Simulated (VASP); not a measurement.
Method: AM05 GGA, VASP's PBE PAW potentials (set 64) (plane waves; VASP 6.6.1).

The input files of a VASP run:

File POSCAR:
```
HfO2
1.0
  0.0000000000   2.5100409942   2.5100409942
  2.5100409942   0.0000000000   2.5100409942
  2.5100409942   2.5100409942   0.0000000000
Hf O
1 2
Cartesian
  0.0000000000   0.0000000000   0.0000000000
  1.2550204971   1.2550204971   1.2550204971
  3.7650614913   3.7650614913   3.7650614913
```

**KPOINTS**
```
Automatic mesh
0
Gamma
7 7 7
0 0 0
```

### INCAR
```
SYSTEM = HfO2
PREC = Accurate
ENCUT = 520
EDIFF = 1E-6
NELM = 100
ALGO = Normal
LREAL = .FALSE.
LASPH = .TRUE.
ISMEAR = 0
SIGMA = 0.05
GGA = AM
LMAXMIX = 6
LWAVE = .FALSE.
LCHARG = .FALSE.
IBRION = 2
ISIF = 3
NSW = 60
EDIFFG = -0.02
```

POTCAR, in this order: Hf_pv O (PBE.64 set). Program: vasp_std.

Output of the run:

File OSZICAR:
```
       N       E                     dE             d eps       ncg     rms          rms(c)
DAV:   1     0.105280096543E+03    0.10528E+03   -0.13048E+04   600   0.146E+03
DAV:   2    -0.321165197815E+02   -0.13740E+03   -0.13493E+03   761   0.330E+02
DAV:   3    -0.360026293508E+02   -0.38861E+01   -0.38828E+01   782   0.541E+01
DAV:   4    -0.360220123365E+02   -0.19383E-01   -0.19381E-01   761   0.417E+00
DAV:   5    -0.360221694571E+02   -0.15712E-03   -0.15712E-03   803   0.342E-01    0.529E+01
DAV:   6    -0.310762544550E+02    0.49459E+01   -0.25938E+01   670   0.362E+01    0.455E+01
DAV:   7    -0.309648400131E+02    0.11141E+00   -0.68600E-01   733   0.788E+00    0.289E+01
DAV:   8    -0.309389611577E+02    0.25879E-01   -0.17530E-01   740   0.440E+00    0.491E+00
DAV:   9    -0.309303967816E+02    0.85644E-02   -0.31689E-02   698   0.164E+00    0.174E+00
DAV:  10    -0.309304834567E+02   -0.86675E-04   -0.40909E-03   722   0.508E-01    0.347E-01
DAV:  11    -0.309304687302E+02    0.14727E-04   -0.25181E-04   768   0.137E-01    0.228E-01
DAV:  12    -0.309304869388E+02   -0.18209E-04   -0.66462E-05   713   0.598E-02    0.442E-02
DAV:  13    -0.309304878303E+02   -0.89152E-06   -0.22906E-06   733   0.123E-02
   1 F= -.30930488E+02 E0= -.30930488E+02  d E =-.309305E+02
```

OUTCAR:
```
------------------------ aborting loop because EDIFF is reached ----------------------------------------
  FORCE on cell =-STRESS in cart. coord.  units (eV):
  Direction    XX          YY          ZZ          XY          YZ          ZX
  --------------------------------------------------------------------------------------
  Total       -0.0217759     -0.0217759     -0.0217759      0.0000000      0.0000000     -0.0000000
  in kB       -1.1030973     -1.1030973     -1.1030973      0.0000000      0.0000000     -0.0000000
  external PRESSURE =      -1.1030973 kB  Pullay stress =       0.0000000 kB
  volume of cell :       31.63
      direct lattice vectors                 reciprocal lattice vectors
     0.000000000  2.510040994  2.510040994    -0.199199934  0.199199934  0.199199934
     2.510040994  0.000000000  2.510040994     0.199199934 -0.199199934  0.199199934
     2.510040994  2.510040994  0.000000000     0.199199934  0.199199934 -0.199199934
 POSITION                                       TOTAL-FORCE (eV/Angst)
 -----------------------------------------------------------------------------------
      0.00000      0.00000      0.00000         0.000000      0.000000     -0.000000
      1.25502      1.25502      1.25502        -0.000000     -0.000000     -0.000000
      3.76506      3.76506      3.76506         0.000000      0.000000      0.000000
 -----------------------------------------------------------------------------------
    total drift:                                0.000000      0.000000      0.000000
  FREE ENERGIE OF THE ION-ELECTRON SYSTEM (eV)
  ---------------------------------------------------
  free  energy   TOTEN  =       -30.9304878303 eV

  energy  without entropy=      -30.9304878303  energy(sigma->0) =      -30.93048783

 reached required accuracy - stopping structural energy minimisation
```
(Selected blocks of OUTCAR.)

### OUTCAR
```
 val. band max:        4.3382519167   @ k =  -0.4286   0.4286   0.0000

 cond. band min:       8.2848511817   @ k =   0.0000   0.0000   0.0000


 Fermi energy:         4.5627244620

 k-point     1 :       0.0000    0.0000    0.0000
  band No.  band energies     occupation
      1     -25.1158      2.00000
      2     -25.1158      2.00000
      3     -25.1158      2.00000
      4     -14.3900      2.00000
      5     -11.1257      2.00000
      6      -1.1550      2.00000
      7      -1.1550      2.00000
      8      -1.1550      2.00000
      9       3.8047      2.00000
     10       3.8047      2.00000
     11       3.8047      2.00000
     12       8.2849      0.00000
     13       8.2849      0.00000
     14      10.4760      0.00000
     15      15.2090      0.00000

 k-point     2 :       0.1429    0.0000    0.0000
  band No.  band energies     occupation
      1     -25.2167      2.00000
      2     -25.1267      2.00000
      3     -25.1267      2.00000
      4     -14.0975      2.00000
      5     -11.3647      2.00000
      6      -0.9521      2.00000
      7      -0.9521      2.00000
      8      -0.5816      2.00000
      9       3.2227      2.00000
     10       3.4245      2.00000
     11       3.4245      2.00000
     12       8.6782      0.00000
     13       8.6782      0.00000
     14      11.2257      0.00000
     15      14.2897      0.00000

 k-point     3 :       0.2857    0.0000    0.0000
  band No.  band energies     occupation
      1     -25.4313      2.00000
      2     -25.1511      2.00000
      3     -25.1511      2.00000
      4     -13.4720      2.00000
      5     -11.7697      2.00000
      6      -0.4876      2.00000
      7      -0.4876      2.00000
      8       0.6340      2.00000
      9       2.1636      2.00000
     10       2.8303      2.00000
     11       2.8303      2.00000
     12       9.1400      0.00000
     13       9.1400      0.00000
     14      11.5660      0.00000
     15      14.0909      0.00000
...
```

Unless said otherwise, spin-orbit coupling is left out, though it shifts the bands of the heavy elements here.

The compound is HfO2 in the fluorite structure, the high-temperature cubic form, which is unstable at 0 K; the monoclinic form is the stable one. It was relaxed first. The start is the result of an earlier pass. The band edges are the extremes on the 7×7×7 mesh, which misses the zone-boundary point X, so the gap between them is only an upper bound.
